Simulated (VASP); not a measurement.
Input:

```
CELL_PARAMETERS angstrom
      4.00018     0.00000     0.00000
      0.00000     4.00018     0.00000
      0.00000     0.00000     4.00018
ATOMIC_POSITIONS crystal
  K  0.00000 0.00000 0.00000
  Mg 0.50000 0.50000 0.50000
  F  0.50000 0.00000 0.50000
  F  0.00000 0.50000 0.50000
  F  0.50000 0.50000 0.00000
```

Method: rev-vdW-DF2, VASP's PBE PAW potentials (set 64) (plane waves; VASP 6.6.1). Settings: 520 eV cut-off, 6×6×6 Γ-centred mesh, tetrahedra with Blöchl corrections, potentials K_sv Mg F.

**Question.** Tabulate the total density of states (states/eV per cell) against energy (eV; zero at the valence-band maximum or, without a gap, the Fermi level).

**Answer.** 
(E (eV), DOS (states/eV)): (-9.95, 0.00); (-9.11, 30.2); (-8.27, 0.00); (-7.43, 0.00); (-6.59, 0.00); (-5.75, 0.00); (-4.91, 0.00); (-4.19, 0.00); (-3.35, 0.95); (-2.51, 1.35); (-1.67, 3.85); (-0.83, 6.76); (0.01, 0.72); (0.85, 0.00); (1.69, 0.00); (2.53, 0.00); (3.37, 0.00); (4.21, 0.00); (4.93, 0.00); (5.77, 0.00); (6.61, 0.00); (7.45, 0.02); (8.29, 0.21); (9.13, 0.43); (9.97, 0.85)
These are single points picked from a finer energy grid, so narrow peaks can fall between them, and the table can't be integrated to count electrons. The value at 0.01 eV comes from states at the top of the valence band, which share its energy bin; the gap itself is empty.
Within 2 eV below the valence-band maximum the largest weight inside VASP's projection spheres is F p.

The compound is KMgF3 in the cubic perovskite structure. It was relaxed first.
